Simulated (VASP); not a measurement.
These are LDA (Ceperley-Alder, Perdew-Zunger), VASP's LDA PAW potentials (set 64) (plane waves; VASP) values and carry that method's errors.

VASP input:

### POSCAR
```
AlB2
3.010
  0.5000000000  -0.8660252492   0.0000000000
  0.5000000000   0.8660252492   0.0000000000
  0.0000000000   0.0000000000   1.0830564784
Al B
1 2
Direct
  0.0000000000   0.0000000000   0.0000000000
  0.3333330000   0.6666670000   0.5000000000
  0.6666670000   0.3333330000   0.5000000000
```

**INCAR**
```
# general
SYSTEM    =  AlB2
PREC      =  Accurate
ENCUT     =  400
LREAL     =  .FALSE.
LASPH     =  .TRUE.

# electronic loop
EDIFF     =  1E-8
NELM      =  100
ALGO      =  Normal

# smearing
ISMEAR    =  -1
SIGMA     =  0.05

# ions
IBRION    =  8
NSW       =  1
ISIF      =  2

# output
LWAVE     =  .FALSE.
LCHARG    =  .FALSE.

# other
LEPSILON  =  .FALSE.
```

**KPOINTS**
```
Regular mesh
0
G
 13 13 10
0 0 0
```

POTCAR, in this order: Al B (LDA.64 set). Program: vasp_std.

At this cut-off the stress carries a Pulay error, which pulls relaxed volumes low.

Estimate the energy per atom (σ→0), pressure, band gap (on the k-mesh).

| Item | Value |
|---|---|
| energy per atom (σ→0) | -6.442 eV/atom |
| band gap (on the k-mesh) | none (metal, semimetal or under 0.01 eV) |
| pressure | -5.95 GPa |

OSZICAR:
```
...
RMM:   4    -0.446918750702E-01   -0.40743E-03   -0.40081E-04  4635   0.126E-01    0.993E-03
RMM:   5    -0.446928607653E-01   -0.98570E-06   -0.85513E-06  4863   0.208E-02    0.205E-03
RMM:   6    -0.447090027805E-01   -0.16142E-04   -0.30166E-07  4963   0.502E-03    0.950E-04
RMM:   7    -0.447032877357E-01    0.57150E-05   -0.55915E-07  4819   0.112E-03    0.454E-05
RMM:   8    -0.447037968864E-01   -0.50915E-06   -0.64160E-08  5115   0.177E-04    0.202E-05
RMM:   9    -0.447038239560E-01   -0.27070E-07   -0.40916E-08  5171   0.454E-05    0.191E-06
RMM:  10    -0.447038233301E-01    0.62587E-09   -0.88761E-09  5040   0.186E-05    0.920E-07
 Linear response finished
```

The structure is a typed AlB2 crystal (P6/mmm). The cell was not relaxed at this level. The run is one of a series of settings (EDIFF = 1E-8, GGA removed, IBRION = 8, LEPSILON = .FALSE., NSW = 1, POTCAR Al B (LDA.64 set) against the base run), some of them coarse on purpose. The electron count is odd and the run is not spin-polarised, which forces a metal.
